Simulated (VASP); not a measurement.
Data:

```
ZrN
1.0
    0.00000     2.29784     2.29784
    2.29784     0.00000     2.29784
    2.29784     2.29784     0.00000
Zr N
1 1
Direct
  0.00000   0.00000   0.00000
  0.50000   0.50000   0.50000
```

Level of theory: PBE GGA, VASP's PBE PAW potentials (set 64) (plane waves; VASP 6.6.1). Settings: 600 eV cut-off, 12×12×12 Γ-centred mesh, first-order Methfessel-Paxton smearing of 0.10 eV, potentials Zr_sv N.

Each row applies one change to this cell, which was relaxed at other settings and keeps the small stress of the first row; at a fixed cut-off the stress holds a Pulay part, so it need not integrate to ΔE exactly. Stress is in GPa, positive when the cell is compressed.

```tsv
change	ΔE (meV/atom)	σxx	σyy	σzz	largest shear component, with its sign (GPa)
none	0.0	-0.09	-0.09	-0.09	0.00
isotropic strain of +3.0 %	68.4	-18.34	-18.34	-18.34	0.00
isotropic strain of +1.0 %	7.9	-7.08	-7.08	-7.08	0.00
isotropic strain of +1.5 %	17.7	-10.21	-10.21	-10.21	0.00
isotropic strain of +4.0 %	118.2	-22.82	-22.82	-22.82	0.00
biaxial strain of +1.5 % in the yz plane	10.4	-2.69	-9.05	-9.05	0.00
```

Failed runs are left out, and for metals the shear rows, which the mesh's noise covers.

The compound is ZrN in the rock salt structure. The electron count is odd and the run is not spin-polarised, which forces a metal.
